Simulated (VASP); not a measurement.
# KSnCl3 (Pm) in VASP: single point with PBEsol

Aim: the single point of KSnCl3 with PBEsol.

Program: VASP 6.6.1. These are calculated values, not measurements. Logs are shortened: lines on timing, memory, paths and dates and some standing lists are left out, and cuts for length are marked.

**1. The cell of the first run**

It takes space group Pm (No. 6, monoclinic). Conventional cell: a = 5.645 Å, b = 5.529 Å, c = 5.723 Å, α = 90.00°, β = 102.99°, γ = 90.00°. Within 4.1 Å of K (site symmetry m) lie 6 Cl at 3.15 to 3.31 Å. Within 3.3 Å of Sn (site symmetry m) lie 5 Cl at 2.53 to 3.01 Å. Cl (site symmetry m) has 2 Sn at 2.63 to 3.01 Å and 2 K at 3.31 Å and 1 Cl at 3.47 Å within 3.5 Å. Within 3.3 Å of Cl (site symmetry m) lie 1 Sn at 2.53 Å. Within 3.7 Å of Cl (site symmetry m) lie 2 Sn at 2.77 Å and 2 K at 3.15 to 3.29 Å.

**2. Single point, PBEsol**

File INCAR:

```
PREC     = Accurate       # precision mode
ENCUT    = 520            # plane-wave cutoff, eV
EDIFF    = 1E-6           # SCF threshold, eV
ISMEAR   = 0              # smearing method
SIGMA    = 0.01           # smearing width, eV
LREAL    = F              # projectors in reciprocal space
LASPH    = T              # aspherical terms in the spheres
NELM     = 100            # most SCF steps
ALGO     = Normal         # electronic algorithm
ISIF     = 2              # what is computed and relaxed
LWAVE    = F              # write WAVECAR
LCHARG   = F              # write CHGCAR
GGA      = PS             # functional
NBANDS   = 30             # bands
```

File KPOINTS:

```
regular mesh
0
Gamma
  8 8 8
```

File POSCAR:

```
KSnCl3
1.0
    5.5289870989      0.0000000000      0.0000000000
    0.0000000000      3.5694136136      4.4734678973
    0.0000000000     -3.5082340938      4.4229083909
K Sn Cl
1 1 3
Direct
    0.0000000000      0.1655802141      0.1053098709
    0.5000000000      0.4823862989      0.5040626172
    0.5000000000      0.4845608421      0.9696685897
    0.5000000000      0.9365273157      0.3843317386
    0.0000000000      0.4437001619      0.5282452644
```

Potentials or basis: VASP PAW PBE potentials, release 64 (K_sv, Sn_d, Cl).

Started as:

```console
$ cat potpaw_PBE.64/K_sv/POTCAR potpaw_PBE.64/Sn_d/POTCAR potpaw_PBE.64/Cl/POTCAR > POTCAR
$ mpirun -np 1 vasp_std > vasp.out
```

OUTCAR:

```text
PREC = Accurate
   ENCUT = 520
   EDIFF = 1E-6
   ISMEAR = 0
   LREAL = F
   LASPH = T
   NELM = 100
   ISIF = 2
   GGA = PS

 ion  position               nearest neighbor table
   1  0.000  0.166  0.105-   5 3.15
   2  0.500  0.482  0.504-   4 2.53   3 2.63   5 2.77   5 2.77   3 3.01
   3  0.500  0.485  0.970-   2 2.63   2 3.01
   4  0.500  0.937  0.384-   2 2.53
   5  0.000  0.444  0.528-   2 2.77   2 2.77   1 3.15

  LATTYP: Found a simple monoclinic cell.
 ALAT       =     5.6453365791
 B/A-ratio  =     0.9793901606
 C/A-ratio  =     1.0137555389
 COS(beta)  =    -0.2248159146

  Lattice vectors:

 A1 = (   0.0000000000,  -3.5082340938,   4.4229083909)
 A2 = (  -5.5289870989,   0.0000000000,   0.0000000000)
 A3 = (   0.0000000000,  -3.5694136136,  -4.4734678973)

Analysis of symmetry for initial positions (statically):
=====================================================================
 Subroutine PRICEL returns:
 Original cell was already a primitive cell.

 Routine SETGRP: Setting up the symmetry group for a
 simple monoclinic supercell.

 Subroutine GETGRP returns: Found  2 space group operations
 (whereof  2 operations were pure point group operations)
 out of a pool of  4 trial point group operations.

The static configuration has the point symmetry C_1h.

Analysis of symmetry for dynamics (positions and initial velocities):
=====================================================================
 Subroutine PRICEL returns:
 Original cell was already a primitive cell.

 Routine SETGRP: Setting up the symmetry group for a
 simple monoclinic supercell.

 Subroutine GETGRP returns: Found  2 space group operations
 (whereof  2 operations were pure point group operations)
 out of a pool of  4 trial point group operations.

The dynamic configuration has the point symmetry C_1h.

 Subroutine INISYM returns: Found  2 space group operations
 (whereof  2 operations are pure point group operations),
 and found     1 'primitive' translations

----------------------------------------------------------------------------------------

                                     Primitive cell

  volume of cell :     174.0589

  direct lattice vectors                    reciprocal lattice vectors
     5.528987099  0.000000000  0.000000000     0.180864954  0.000000000  0.000000000
     0.000000000  3.569413614  4.473467897     0.000000000  0.140493810  0.111439155
     0.000000000 -3.508234094  4.422908391     0.000000000 -0.142099834  0.113382524

  length of vectors
     5.528987099  5.722991226  5.645336579     0.180864954  0.179324276  0.181790978

  position of ions in fractional coordinates (direct lattice)
     0.000000000  0.165580214  0.105309871
     0.500000000  0.482386299  0.504062617
     0.500000000  0.484560842  0.969668590
     0.500000000  0.936527316  0.384331739
     0.000000000  0.443700162  0.528245264

  ion indices of the primitive-cell ions
   primitive index   ion index
                 1           1
                 2           2
                 3           3
                 4           4
                 5           5

----------------------------------------------------------------------------------------

 KPOINTS: regular mesh

Automatic generation of k-mesh.
 Grid dimensions read from file:
 generate k-points for:    8    8    8

 Generating k-lattice:

  Cartesian coordinates                     Fractional coordinates (reciprocal lattice)
     0.022608119  0.000000000  0.000000000     0.125000000  0.000000000  0.000000000
     0.000000000  0.017561726  0.013929894     0.000000000  0.125000000  0.000000000
     0.000000000 -0.017762479  0.014172816     0.000000000  0.000000000  0.125000000

  Length of vectors
     0.022608119  0.022415534  0.022723872

  Shift w.r.t. Gamma in fractional coordinates (k-lattice)
     0.000000000  0.000000000  0.000000000

 Subroutine IBZKPT returns following result:
 ===========================================

 Found    170 irreducible k-points:

 Following reciprocal coordinates:
            Coordinates               Weight
  0.000000  0.000000  0.000000      1.000000
  0.125000  0.000000  0.000000      2.000000
  0.250000  0.000000  0.000000      2.000000
  0.375000  0.000000  0.000000      2.000000
  0.500000  0.000000  0.000000      1.000000
  0.000000  0.125000  0.000000      2.000000
[... 16 lines left out ...]
  0.250000  0.500000  0.000000      2.000000
  0.375000  0.500000  0.000000      2.000000
 [... further k-points ...]
   k-points           NKPTS =    170   k-points in BZ     NKDIM =    170   number of bands    NBANDS=     30
   number of dos      NEDOS =    301   number of ions     NIONS =      5
   total plane-waves  NPLWV =  84672
   dimension x,y,z NGX =    42 NGY =   48 NGZ =   42
   dimension x,y,z NGXF=    84 NGYF=   96 NGZF=   84
   ions per type =               1   1   3
   NGX,Y,Z   is equivalent  to a cutoff of  12.63, 13.94, 12.37 a.u.
   NGXF,Y,Z  is equivalent  to a cutoff of  25.26, 27.89, 24.74 a.u.
 SYSTEM =  unknown system
   PREC   = accura    normal or accurate (medium, high low for compatibility)
   ISTART =      0    job   : 0-new  1-cont  2-samecut
   ICHARG =      2    charge: 1-file 2-atom 10-const
   ISPIN  =      1    spin polarized calculation?
   LNONCOLLINEAR =      F non collinear calculations
   LSORBIT =      F    spin-orbit coupling
   LASPH  =      T    aspherical Exc in radial PAW
   ENCUT  =  520.0 eV  38.22 Ry    6.18 a.u.  10.28 10.64 10.50*2*pi/ulx,y,z
   NELM   =    100;   NELMIN=  2; NELMDL= -5     # of ELM steps
   EDIFF  = 0.1E-05   stopping-criterion for ELM
   LREAL  =      F    real-space projection
   EDIFFG = 0.1E-04   stopping-criterion for IOM
   NSW    =      0    number of steps for IOM
   IBRION =     -1    ionic relax: 0-MD 1-quasi-New 2-CG
   NFREE  =      0    steps in history (QN), initial steepest desc. (CG)
   ISIF   =      2    stress and relaxation
   ISYM   =      2    0-nonsym 1-usesym 2-fastsym
   POTIM  = 0.5000    time-step for ionic-motion
   TEBEG  =    0.0;   TEEND  =   0.0 temperature during run
   PSTRESS=    0.0 pullay stress
   NELECT =      44.0000    total number of electrons
   NUPDOWN=      -1.0000    fix difference up-down
   EMIN   =  10.00;   EMAX   =-10.00  energy-range for DOS
   EFERMI =   0.00;   METHOD = LEGACY
   ISMEAR =     0;   SIGMA  =   0.01  broadening in eV -4-tet -1-fermi 0-gaus
   EFERMI_NEDOS =   21; number of points for ismear=-14 and -15
   IALGO  =     38    algorithm
   IMIX   =      4    mixing-type and parameters
     AMIX     =   0.40;   BMIX     =  1.00
     AMIX_MAG =   1.60;   BMIX_MAG =  1.00
  volume/ion in A,a.u.               =      34.81       234.92
  Fermi-wavevector in a.u.,A,eV,Ry     =   1.035127  1.956106 14.578476  1.071488
  Thomas-Fermi vector in A             =   2.169455
   LORBIT       =      0    0 simple, 1 ext, 2 COOP (PROOUT), +10 PAW based schemes
   GGA     = PS    functional components
   LHFCALC =     F    Hartree Fock is set to
   AEXX    =    0.0000 exact exchange contribution
   IVDW    =     0    specifies the selected vdW correction
   LEPSILON=     F    determine dielectric tensor
   LRPA    =     F    only Hartree local field effects (RPA)
 non-spin polarized calculation
 Gauss-broadening in eV      SIGMA  =   0.01
  energy-cutoff  :      520.00
  volume of cell :      174.06
 maximum number of plane-waves:      4719
 NGX is ok and might be reduce to    42
   NGX = 21   NGY = 21   NGZ = 21

 number of electron      43.9999999 magnetization

 Free energy of the ion-electron system (eV)
  ---------------------------------------------------
  ext. energy  EPLUGINS =         0.00000000
  ---------------------------------------------------
  free energy    TOTEN  =       -18.13938042 eV

  energy without entropy =      -18.13938042  energy(sigma->0) =      -18.13938042

 E-fermi :   1.5064     XC(G=0):  -7.3390

 val. band max:        1.3842344252   @ k =   0.5000   0.5000   0.5000
 cond. band min:       2.8090653913   @ k =   0.5000   0.5000   0.5000
 fundamental gap:      1.4248309662
 Fermi energy:         1.5064499720

 k-point     1 :       0.0000    0.0000    0.0000
  band No.  band energies     occupation
      1     -28.7723      2.00000
      2     -20.1680      2.00000
      3     -20.1435      2.00000
      4     -20.1255      2.00000
      5     -20.1010      2.00000
      6     -20.0867      2.00000
[... 22 lines left out ...]
     29       7.3003      0.00000
     30       7.6987      0.00000

 k-point     2 :       0.1250    0.0000    0.0000
  band No.  band energies     occupation
      1     -28.7723      2.00000
      2     -20.1664      2.00000
      3     -20.1435      2.00000
      4     -20.1256      2.00000
      5     -20.1011      2.00000
      6     -20.0866      2.00000
[... 22 lines left out ...]
     29       7.3409      0.00000
     30       7.8255      0.00000

 k-point     3 :       0.2500    0.0000    0.0000
  band No.  band energies     occupation
      1     -28.7722      2.00000
      2     -20.1623      2.00000
      3     -20.1434      2.00000
      4     -20.1258      2.00000
      5     -20.1012      2.00000
      6     -20.0865      2.00000
[... 22 lines left out ...]
     29       7.6103      0.00000
     30       7.9690      0.00000

 k-point     4 :       0.3750    0.0000    0.0000
  band No.  band energies     occupation
      1     -28.7721      2.00000
      2     -20.1583      2.00000
      3     -20.1433      2.00000
      4     -20.1259      2.00000
      5     -20.1014      2.00000
      6     -20.0864      2.00000
[... 616 lines left out ...]
     29       7.4135      0.00000
     30       7.9290      0.00000

 k-point    23 :       0.2500    0.5000    0.0000
  band No.  band energies     occupation
      1     -28.7721      2.00000
      2     -20.1618      2.00000
      3     -20.1408      2.00000
      4     -20.1258      2.00000
      5     -20.1013      2.00000
      6     -20.0861      2.00000
[... 22 lines left out ...]
     29       7.6643      0.00000
     30       7.9838      0.00000

 k-point    24 :       0.3750    0.5000    0.0000
  band No.  band energies     occupation
      1     -28.7720      2.00000
      2     -20.1579      2.00000
      3     -20.1406      2.00000
      4     -20.1259      2.00000
      5     -20.1015      2.00000
      6     -20.0859      2.00000
[... 22 lines left out ...]
     29       7.6832      0.00000
     30       7.8880      0.00000

 [... further k-points ...]
[... 5 lines left out ...]
  --------------------------------------------------------------------------------------
  -------------------------------------------------------------------------------------
  Total        0.0037633     -0.0143906     -0.0048591      0.0000000     -0.0023289      0.0000000
  in kB        0.0346407     -0.1324629     -0.0447273      0.0000000     -0.0214374      0.0000000
  external PRESSURE =      -0.0475165 kB  Pullay stress =       0.0000000 kB

 VOLUME and BASIS-vectors are now :
 -----------------------------------------------------------------------------
  energy-cutoff  :      520.00
  volume of cell :      174.06
      direct lattice vectors                 reciprocal lattice vectors
     5.528987099  0.000000000  0.000000000     0.180864954  0.000000000  0.000000000
     0.000000000  3.569413614  4.473467897     0.000000000  0.140493810  0.111439155
     0.000000000 -3.508234094  4.422908391     0.000000000 -0.142099834  0.113382524

 POSITION                                       TOTAL-FORCE (eV/Angst)
 -----------------------------------------------------------------------------------
      0.00000      0.22157      1.20649         0.000000     -0.000572     -0.004538
      2.76449     -0.04653      4.38736         0.000000     -0.002943     -0.009208
      2.76449     -1.67223      6.45642         0.000000     -0.000219      0.004744
      2.76449      1.99453      5.88939         0.000000      0.003120      0.006064
      0.00000     -0.26946      4.32126         0.000000      0.000614      0.002938
 -----------------------------------------------------------------------------------
    total drift:                                0.000000     -0.000203      0.001146

  FREE ENERGIE OF THE ION-ELECTRON SYSTEM (eV)
  ---------------------------------------------------
  free  energy   TOTEN  =       -18.1393804223 eV

  energy  without entropy=      -18.1393804223  energy(sigma->0) =      -18.13938042
```

It took 8.4 min on 1 thread of AMD EPYC 9R45 (Zen 5), shared host; peak memory 0.83 GiB.

What came out:

```
Free energy            : -18.1394 eV
Pressure               : 0.0 GPa
Largest force          : 0.010 eV/Å
Band gap on the k mesh : 1.42 eV, direct
```

Forces on the atoms (eV/Å):
```
K    0.000 -0.001 -0.005
Sn   0.000 -0.003 -0.009
Cl   0.000  0.000  0.005
Cl   0.000  0.003  0.006
Cl   0.000  0.001  0.003
```

Levels at points of the mesh, in eV from the valence-band top:
| k point | band 20 | band 21 | band 22 | band 23 | band 24 | band 25 |
| --- | --- | --- | --- | --- | --- | --- |
| (0.00, 0.00, 0.00) | -3.05 | -3.04 | -2.45 | 2.87 | 4.08 | 4.94 |
| (0.50, 0.00, 0.00) | -3.00 | -2.62 | -1.54 | 2.19 | 3.42 | 4.17 |
| (0.00, 0.50, 0.00) | -3.04 | -2.94 | -2.09 | 2.77 | 4.41 | 4.62 |
| (0.50, 0.50, 0.00) | -2.99 | -2.84 | -0.84 | 1.89 | 2.30 | 4.35 |
| (0.00, 0.00, 0.50) | -3.09 | -2.93 | -1.67 | 2.14 | 3.87 | 4.58 |
| (0.50, 0.00, 0.50) | -3.02 | -2.77 | -0.62 | 1.76 | 1.76 | 3.53 |
| (0.00, 0.50, 0.50) | -3.21 | -2.40 | -1.16 | 2.13 | 2.38 | 4.25 |
| (0.50, 0.50, 0.50) | -2.76 | -2.44 | 0.00 | 1.42 | 1.68 | 1.83 |

Caveat: the PAW data sets were made with another functional, which shifts forces and pressure a little; spin-orbit coupling is left out, which moves the levels of the heavy elements.
